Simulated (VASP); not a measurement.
# LiRu: structure and properties in VASP, part 2 of 3

What structure does LiRu take at this level, and what are its properties? The cell is invented: it takes the structure of COD entry 1539571, LiPd (space group 221 there), with some of its atoms replaced by other elements, volume scaled by an estimate. It may not be a known or stable phase. Left out of this account: at least 1 further run (elastic: elastic constants of a metal on too coarse a mesh).

VASP 6.6.1; revPBE; plane waves and PAW (Ru_pv, Li_sv); invented cell.

Still holding for the runs below: This run has no spin polarisation. Its electron count is odd, so without a moment it is a metal by construction.

So far. Step 2 (Full relaxation (revPBE)): It ends with forces that vanish by symmetry and a pressure of 0.00 GPa. Step 3 (Second relaxation): It ends with forces that vanish by symmetry and a pressure of 0.06 GPa. The volume moved by under 0.01 %: the run met its threshold at the first step. The relaxed cell has a = 2.913 Å (conventional setting).

### 4. Density, ELF and potential (revPBE)

The relaxed cell gets a fresh self-consistent run, on a basis set for its own volume, to fix the density and to check the remaining stress.

Contents of INCAR:

```
SYSTEM = LiRu
PREC = Accurate
ENCUT = 650
EDIFF = 1E-06
NELM = 100
ISMEAR = 0
SIGMA = 0.05
LREAL = .FALSE.
ALGO = Normal
GGA = RE
NBANDS = 14
LORBIT = 11
LWAVE = .FALSE.
LCHARG = .TRUE.
ISIF = 2
LELF = .TRUE.
LVHAR = .TRUE.
```

Contents of POSCAR:

```
LiRu
1.0
    2.9133457172      0.0000000000      0.0000000000
    0.0000000000      2.9133457172      0.0000000000
    0.0000000000      0.0000000000      2.9133457172
Ru Li
1 1
Direct
    0.5000000000      0.5000000000      0.5000000000
    0.0000000000      0.0000000000      0.0000000000
```

Contents of KPOINTS:

```
Automatic mesh
0
Gamma
8 8 8
0 0 0
```

PAW data sets: Ru_pv and Li_sv (PBE family, release 64).

The run is started by

```
$ mpirun -np 1 vasp_std
```

Output:

```text
[... set-up lines as in an earlier step ...]
 entering main loop
       N       E                     dE             d eps       ncg     rms          rms(c)
[... 12 cycles as in an earlier step ...]
   1 F= -.93507946E+01 E0= -.93500542E+01  d E =-.148073E-02
```

Wall time 8.6 s (1 MPI rank of AMD EPYC 9R14 (Zen 4), shared host); peak memory 0.12 GiB.

From OUTCAR (step 4):

```text
The static configuration has the point symmetry O_h .

 Found     35 irreducible k-points:

   NELECT =      17.0000    total number of electrons

 E-fermi :   7.4154

[... 20 parts as in an earlier step ...]
```

Numbers from this step:

```yaml
scf_cycles: 12
```

Valence electrons inside each PAW sphere by angular momentum. Sphere charges, by row:

| atom | s (e) | p (e) | d (e) | tot (e) |
| --- | --- | --- | --- | --- |
| Ru1 | 0.361 | 6.129 | 6.035 | 12.53 |
| Li2 | 2.062 | 0.112 | 0 | 2.173 |

Electrostatic potential energy in the ac plane at fractional y = 0.000, with atoms of Li within 0.2 Å of it. With pseudopotentials it is smooth inside the atoms' cores, unlike the true potential.

Ten even steps from '0' (-44 eV) to '9' (3 eV):
```
004889999998840
347899999999874
788899999999888
889999999999998
999999999999999
999999999999999
999999999999999
999999999999999
999999999999999
999999999999999
889999999999998
788899999999888
347899999999874
004889999998840
003789999998730
```
Columns run along a (2.9 Å; values clipped at the 3rd and 97th percentile), rows up along c (2.9 Å). Atoms in or near the plane, at fractional coordinates: Li at (0.00, 0.00).

Valence density in the ac plane at fractional y = 0.000, with atoms of Li within 0.2 Å of it. It is the smooth field of the valence electrons, not physical close to the nuclei.

Ten steps, logarithmic in the rise over the least value, from '0' (0 e/Å³) to '9' (11 e/Å³):
```
985100000000158
653000000000035
210000000000001
000000111100000
000001111110000
000011111111000
000011111111000
000011111111000
000011111111000
000001111110000
000000111100000
210000000000001
653000000000035
985100000000158
996200000000269
```
Columns run along a (2.9 Å), rows up along c (2.9 Å). Atoms in or near the plane, at fractional coordinates: Li at (0.00, 0.00).

ELF in the ac plane at fractional y = 0.000, with atoms of Li within 0.2 Å of it. It is the smooth field of the valence electrons, not physical close to the nuclei.

Ten even steps from '_' (0.0) to '@' (1.0):
```
@@@@==____..::----::..____==@@
##==______..::----::..______==
________..::--------::..______
______..::------------::..____
......::----------------::....
::::::--------------------::::
------------------------------
------------------------------
::::::--------------------::::
......::----------------::....
______..::------------::..____
________..::--------::..______
##==______..::----::..______==
@@@@==____..::----::..____==@@
%%@@##____..::----::..____##@@
```
Columns run along a (2.9 Å), rows up along c (2.9 Å). Atoms in or near the plane, at fractional coordinates: Li at (0.00, 0.00).

In this run the pressure is 0.06 GPa, small enough to go on; single stress components reach 0.06 GPa.

### 5. Band structure (revPBE)

The mesh alone shows little of the dispersion and can miss band extrema, so KPOINTS_OPT adds a path through the symmetry points after the self-consistent cycle.

Contents of INCAR:

```
SYSTEM = LiRu
PREC = Accurate
ENCUT = 650
EDIFF = 1E-06
NELM = 100
ISMEAR = 0
SIGMA = 0.05
LREAL = .FALSE.
ALGO = Normal
GGA = RE
NBANDS = 20
LORBIT = 11
LWAVE = .FALSE.
LCHARG = .FALSE.
```

POSCAR is that of step 4.

KPOINTS is that of step 4.

Contents of KPOINTS_OPT:

```
Line mode
16
Line-mode
Reciprocal
  0.00000000   0.00000000   0.00000000 GAMMA
  0.00000000   0.50000000   0.00000000 X

  0.00000000   0.50000000   0.00000000 X
  0.50000000   0.50000000   0.00000000 M

  0.50000000   0.50000000   0.00000000 M
  0.00000000   0.00000000   0.00000000 GAMMA

  0.00000000   0.00000000   0.00000000 GAMMA
  0.50000000   0.50000000   0.50000000 R

  0.50000000   0.50000000   0.50000000 R
  0.00000000   0.50000000   0.00000000 X

  0.50000000   0.50000000   0.00000000 M
  0.50000000   0.50000000   0.50000000 R
```

The run is started by

```
$ mpirun -np 1 vasp_std
```

Output:

```text
[... set-up lines as in an earlier step ...]
 entering main loop
       N       E                     dE             d eps       ncg     rms          rms(c)
DAV:   1     0.157919485969E+03    0.15792E+03   -0.98273E+03  1400   0.102E+03
DAV:   2    -0.630543097850E+01   -0.16422E+03   -0.15591E+03  1580   0.296E+02
DAV:   3    -0.101097591662E+02   -0.38043E+01   -0.37379E+01  1952   0.457E+01
DAV:   4    -0.101864829153E+02   -0.76724E-01   -0.76638E-01  1596   0.589E+00
DAV:   5    -0.101882756736E+02   -0.17928E-02   -0.17927E-02  1632   0.763E-01    0.826E+00
DAV:   6    -0.939180826184E+01    0.79647E+00   -0.17532E+00  1512   0.133E+01    0.169E+00
DAV:   7    -0.935050594410E+01    0.41302E-01   -0.10292E-01  1508   0.329E+00    0.651E-01
DAV:   8    -0.935028361801E+01    0.22233E-03   -0.37182E-03  1568   0.489E-01    0.234E-01
DAV:   9    -0.935078237656E+01   -0.49876E-03   -0.10423E-03  1548   0.263E-01    0.357E-02
DAV:  10    -0.935079398261E+01   -0.11606E-04   -0.52435E-05  1628   0.558E-02    0.564E-03
DAV:  11    -0.935079423884E+01   -0.25623E-06   -0.44333E-06  1764   0.151E-02
   1 F= -.93507942E+01 E0= -.93500542E+01  d E =-.148002E-02
 Start KPOINTS_OPT (optional k-point list driver)
k-point batch [1-35\96]
       N       E                     dE             ncg
DAV:   1    -0.232408838784E+04   -0.21410E+05     1400
DAV:   2    -0.807754606886E+04   -0.57535E+04     1576
DAV:   3    -0.821308294151E+04   -0.13554E+03     1828
DAV:   4    -0.821559186345E+04   -0.25089E+01     1576
DAV:   5    -0.821564302218E+04   -0.51159E-01     1584
DAV:   6    -0.821564397814E+04   -0.95597E-03     1604
DAV:   7    -0.821564399883E+04   -0.20683E-04     1588
DAV:   8    -0.821564399929E+04   -0.46333E-06     1284
[...]
k-point batch [71-96\96]
       N       E                     dE             ncg
DAV:   1     0.698018641924E+04   -0.23279E+05     1040
DAV:   2     0.280682928730E+04   -0.41734E+04     1192
DAV:   3     0.271048280387E+04   -0.96346E+02     1288
DAV:   4     0.270875702033E+04   -0.17258E+01     1196
DAV:   5     0.270872968242E+04   -0.27338E-01     1212
DAV:   6     0.270872925984E+04   -0.42258E-03     1244
DAV:   7     0.270872925338E+04   -0.64573E-05     1176
DAV:   8     0.270872925326E+04   -0.12081E-06     1048
```

Wall time 26 s (1 MPI rank); peak memory 0.14 GiB.

From OUTCAR (step 5):

```text
   k-points           NKPTS =     35   k-points in BZ     NKDIM =     35   number of bands    NBANDS=     20

   NELECT =      17.0000    total number of electrons

 E-fermi :   7.4158

 k-point     1 :       0.0000    0.0000    0.0000
  band No.  band energies     occupation
    ...
      3     -34.4383      2.00000
      4     -34.4383      2.00000
      5       2.0032      2.00000
      6       4.3197      2.00000
      7       4.3197      2.00000
      8       8.1139      0.00000
      9       8.1139      0.00000
     10       8.1139      0.00000
     11      16.7059      0.00000
     12      16.7059      0.00000
    ...

  Total        0.0041609      0.0041609      0.0041609     -0.0000000      0.0000000     -0.0000000
  in kB        0.2695985      0.2695985      0.2695985     -0.0000000      0.0000000     -0.0000000
  external PRESSURE =       0.2695985 kB  Pullay stress =       0.0000000 kB

  FREE ENERGIE OF THE ION-ELECTRON SYSTEM (eV)
  ---------------------------------------------------
  free  energy   TOTEN  =        -9.3507942388 eV

  energy  without entropy=       -9.3493142158  energy(sigma->0) =       -9.35005423

[... 9 parts as in an earlier step ...]

[... 8 further parts left out ...]
```

Spin-orbit coupling is off here; it would split degenerate levels.

This step gave:

```
SCF cycles   : 11
bands        : 20
Fermi energy : 7.416 eV
pressure     : 0.02696 GPa
```

The electronic bands at the labelled points (eV, zero at the Fermi level; # counts the bands kept in this run):

| point | #1 | #2 | #3 | #4 | #5 | #6 | #7 |
| --- | --- | --- | --- | --- | --- | --- | --- |
| Γ | -5.41 | -3.10 | -3.10 | 0.70 | 0.70 | 0.70 | 9.29 |
| 0.53 of the way | -4.59 | -2.82 | -1.98 | -0.28 | -0.28 | 0.78 | 6.06 |
| X | -4.14 | -2.58 | -0.91 | -0.91 | 0.16 | 0.85 | 3.28 |
| 0.53 of the way | -2.99 | -2.58 | -1.40 | -0.67 | 0.07 | 1.27 | 3.13 |
| M | -3.33 | -2.36 | -0.47 | -0.47 | 1.51 | 1.51 | 1.84 |
| 0.53 of the way | -3.89 | -2.36 | -1.95 | -0.83 | -0.09 | 0.15 | 6.32 |
| Γ | -5.41 | -3.10 | -3.10 | 0.70 | 0.70 | 0.70 | 9.29 |
| 0.47 of the way | -3.07 | -1.91 | -1.91 | -0.74 | -0.74 | -0.31 | 8.10 |
| R | -3.42 | -3.42 | -3.42 | 1.93 | 1.93 | 7.35 | 7.35 |
| 0.47 of the way | -2.68 | -2.43 | -2.22 | -0.79 | -0.11 | 3.51 | 3.77 |
| X | -4.14 | -2.58 | -0.91 | -0.91 | 0.16 | 0.85 | 3.28 |
| jump to M | -3.33 | -2.36 | -0.47 | -0.47 | 1.51 | 1.51 | 1.84 |
| 0.53 of the way | -3.38 | -2.55 | -2.55 | -0.42 | 1.89 | 4.67 | 4.67 |
| R | -3.42 | -3.42 | -3.42 | 1.93 | 1.93 | 7.35 | 7.35 |

Of the projections kept (Ru, Li), the largest for each band there, as a share of the weight inside these atoms' spheres; weight between the spheres isn't counted:

| point | #1 | #2 | #3 | #4 | #5 | #6 | #7 |
| --- | --- | --- | --- | --- | --- | --- | --- |
| Γ | Ru 0.84 | Ru 1.00 | Ru 1.00 | Ru 1.00 | Ru 1.00 | Ru 1.00 | Li 0.60 |
| X | Ru 0.94 | Ru 1.00 | Ru 0.98 | Ru 0.98 | Ru 0.70 | Ru 1.00 | Ru 0.96 |
| M | Ru 0.95 | Ru 1.00 | Ru 1.00 | Ru 1.00 | Ru 0.68 | Ru 0.68 | Ru 1.00 |
| Γ | Ru 0.84 | Ru 1.00 | Ru 1.00 | Ru 1.00 | Ru 1.00 | Ru 1.00 | Li 0.60 |
| R | Ru 0.96 | Ru 0.96 | Ru 0.96 | Ru 1.00 | Ru 1.00 | Ru 1.00 | Ru 1.00 |
| X | Ru 0.94 | Ru 1.00 | Ru 0.98 | Ru 0.98 | Ru 0.70 | Ru 1.00 | Ru 0.96 |

The electronic bands as a text plot (rows in eV, shown from -5.4 to 1.8 only):

```
    1.7 |                                 *   ***
    1.4 |           *****                    *  **    *        *
    1.1 |          *   ***                  *    *     *
    0.8 |**********              ***              *     **
    0.5 | *      ***     *    ***   *      *           **     *
    0.2 |  *    *   * *   *  ****   **   **       **  *  *
   -0.1 |   *  *     *     ****      **             **
   -0.4 |    *        ******           **          *         *
   -0.7 |     **  ****     * *          **                *
   -1.0 |     * **          *                           **
   -1.3 |           *                               * ***  **
   -1.6 |    *    *         *                        ***
   -1.9 |          *         *          **           *     **
   -2.2 |   *     **   **   **         *           *****  *
   -2.5 |     ****  ***  * *  *      **   *       ****  **   *
   -2.8 | ****       *    *   ***   *    ***      **          *
   -3.1 |**         * *  * *     ***    *  ***  ***            *
   -3.4 |          *   **   *          *     ****     *   *******
   -3.7 |         *          *                         *
   -4.1 |      ***                    *                 **
   -4.4 |    **
   -4.7 |   *                 *      *
   -5.0 |  *                   **   *
   -5.3 |**                      ***
         Γ      X      M          Γ            R        X|M     R
```

There is no gap at this level.

### 6. Total and projected DOS (revPBE)

A density of states needs more k-points than a total energy, and tetrahedra (ISMEAR = -5) or a smearing that fits the mesh; LORBIT projects the states on the PAW spheres. The mesh is finer than in the run before.

INCAR: that of step 5 with these lines changed.

```diff
@@ -5,3 +5,3 @@
 NELM = 100
-ISMEAR = 0
+ISMEAR = -5
 SIGMA = 0.05
@@ -14 +14,2 @@
 LCHARG = .FALSE.
+NEDOS = 2001
```

POSCAR is that of step 5.

Contents of KPOINTS:

```
Automatic mesh
0
Gamma
11 11 11
0 0 0
```

The run is started by

```
$ mpirun -np 1 vasp_std
```

Output:

```text
[... set-up lines as in an earlier step ...]
 entering main loop
       N       E                     dE             d eps       ncg     rms          rms(c)
DAV:   1     0.158814407782E+03    0.15881E+03   -0.95728E+03  2248   0.101E+03
DAV:   2    -0.616300350128E+01   -0.16498E+03   -0.15642E+03  2480   0.300E+02
DAV:   3    -0.100769438386E+02   -0.39139E+01   -0.38530E+01  3116   0.462E+01
DAV:   4    -0.101567292729E+02   -0.79785E-01   -0.79688E-01  2520   0.591E+00
DAV:   5    -0.101584794504E+02   -0.17502E-02   -0.17513E-02  2648   0.785E-01    0.822E+00
DAV:   6    -0.937335826263E+01    0.78512E+00   -0.19888E+00  2452   0.132E+01    0.159E+00
DAV:   7    -0.933426585446E+01    0.39092E-01   -0.91858E-02  2432   0.317E+00    0.633E-01
DAV:   8    -0.933455984577E+01   -0.29399E-03   -0.41970E-03  2536   0.538E-01    0.195E-01
DAV:   9    -0.933497215221E+01   -0.41231E-03   -0.74219E-04  2568   0.206E-01    0.357E-02
DAV:  10    -0.933498833759E+01   -0.16185E-04   -0.42006E-05  2488   0.533E-02    0.338E-03
DAV:  11    -0.933499091345E+01   -0.25759E-05   -0.17977E-06  2672   0.111E-02    0.132E-03
DAV:  12    -0.933499002346E+01    0.88999E-06   -0.22259E-07  1964   0.388E-03
   1 F= -.93349900E+01 E0= -.93349900E+01  d E =0.000000E+00
 -----------------------------------------------------------------------------
|                                                                             |
|           W    W    AA    RRRRR   N    N  II  N    N   GGGG   !!!           |
|           W    W   A  A   R    R  NN   N  II  NN   N  G    G  !!!           |
|           W    W  A    A  R    R  N N  N  II  N N  N  G       !!!           |
|           W WW W  AAAAAA  RRRRR   N  N N  II  N  N N  G  GGG   !            |
|           WW  WW  A    A  R   R   N   NN  II  N   NN  G    G                |
|           W    W  A    A  R    R  N    N  II  N    N   GGGG   !!!           |
|                                                                             |
|     Tetrahedron method does not include variations of the Fermi             |
|     occupations, so forces and stress will be inaccurate. We suggest        |
|     using a different smearing scheme ISMEAR = 1 or 2 for metals in         |
|     relaxations.                                                            |
|                                                                             |
 -----------------------------------------------------------------------------
```

Wall time 17 s (1 MPI rank); peak memory 0.13 GiB.

From OUTCAR (step 6):

```text
   k-points           NKPTS =     56   k-points in BZ     NKDIM =     56   number of bands    NBANDS=     20

   NELECT =      17.0000    total number of electrons

 E-fermi :   7.4587

 k-point     1 :       0.0000    0.0000    0.0000
  band No.  band energies     occupation
    ...
      3     -34.4179      2.00000
      4     -34.4179      2.00000
      5       2.0041      2.00000
      6       4.3309      2.00000
      7       4.3309      2.00000
      8       8.1286      0.00000
      9       8.1286      0.00000
     10       8.1286      0.00000
     11      16.7047      0.00000
     12      16.7047      0.00000
    ...

  Total        0.0301448      0.0301448      0.0301448      0.0000000      0.0000000      0.0000000
  in kB        1.9532017      1.9532017      1.9532017      0.0000000      0.0000000      0.0000000
  external PRESSURE =       1.9532017 kB  Pullay stress =       0.0000000 kB

  FREE ENERGIE OF THE ION-ELECTRON SYSTEM (eV)
  ---------------------------------------------------
  free  energy   TOTEN  =        -9.3349900235 eV

  energy  without entropy=       -9.3349900235  energy(sigma->0) =       -9.33499002

[... 7 parts as in an earlier step ...]

[... 10 further parts left out ...]
```

The DOS at the Fermi level is high for the number of transition-metal atoms. It is one value on this mesh and may be a narrow spike; if it stands, a magnetic instability is possible, which a run without spin can't show. With tetrahedra the forces and stress of a metal are not exact derivatives of the energy.

Numbers from this step:

```yaml
scf_cycles: 12
irreducible_k_points: 56
free_energy_toten: -9.335 eV
fermi_energy: 7.459 eV
pressure: 0.1953 GPa
dos_at_the_fermi_level_one_point_of_the_energy_grid: 3.156 states/eV/cell
```

The density of states has structure finer than the step of the table below, so its rows give means over 0.5 eV, whole bins alone (the curve runs from -12.0 to 8.00 eV). Peaks (eV: height): total -3.06: 3.13, -2.35: 4.63, -1.85: 2.67, -0.89: 2.94, -0.18: 3.80, 3.45: 1.58; Ru d -3.06: 1.79, -2.35: 3.22, -1.85: 1.83, -0.89: 2.39, -0.18: 3.03, 3.45: 0.873.

States under -12.0 eV and over 8.0 eV are left out. The density of states by energy, zero at the Fermi level; means over each step; values in states/eV/cell:

| energy (eV) | total | Ru d |
| --- | --- | --- |
| -6.0 | 0 | 0 |
| -5.5 | 0.0126 | 2.4e-5 |
| -5.0 | 0.135 | 0.00274 |
| -4.5 | 0.289 | 0.0242 |
| -4.0 | 0.586 | 0.113 |
| -3.5 | 1.01 | 0.412 |
| -3.0 | 2.63 | 1.53 |
| -2.5 | 3.42 | 2.41 |
| -2.0 | 2.21 | 1.52 |
| -1.5 | 1.52 | 1.07 |
| -1.0 | 2.58 | 2.06 |
| -0.5 | 1.90 | 1.56 |
| 0.0 | 3.13 | 2.52 |
| 0.5 | 2.07 | 1.60 |
| 1.0 | 0.908 | 0.491 |
| 1.5 | 0.682 | 0.344 |
| 2.0 | 0.289 | 0.0914 |
| 2.5 | 0.250 | 0.0827 |
| 3.0 | 0.289 | 0.106 |
| 3.5 | 0.746 | 0.356 |
| 4.0 | 0.628 | 0.260 |
| 4.5 | 0.565 | 0.211 |
| 5.0 | 0.511 | 0.166 |
| 5.5 | 0.454 | 0.134 |
| 6.0 | 0.412 | 0.111 |
| 6.5 | 0.337 | 0.0812 |
| 7.0 | 0.225 | 0.0491 |
| 7.5 | 0.173 | 0.0284 |

The finer mesh and the other smearing move the Fermi level by +0.04 eV from the 8×8×8 run, a small shift, which tests the Fermi level alone.

(Part 2 of 3 ends here.)

[Lines on the potential files, build, host, timing and source positions are cut from VASP's logs without a mark.]

[Logs are printed without paths, hosts, clocks, repeated set-up lines and the standing remarks that a program may print on its own settings, such as how far it seeks lower states.]

[Hosts, paths, dates, database ids (printed as entryN), source tags and the programs' standing remarks are cut or masked in the printed files.]

[A measured line is paired with the nearest computed mode of its activity, which favours agreement.]

[In band tables of VASP the shares of atoms and orbitals are scaled to a sum of 1 inside the atoms' spheres.]
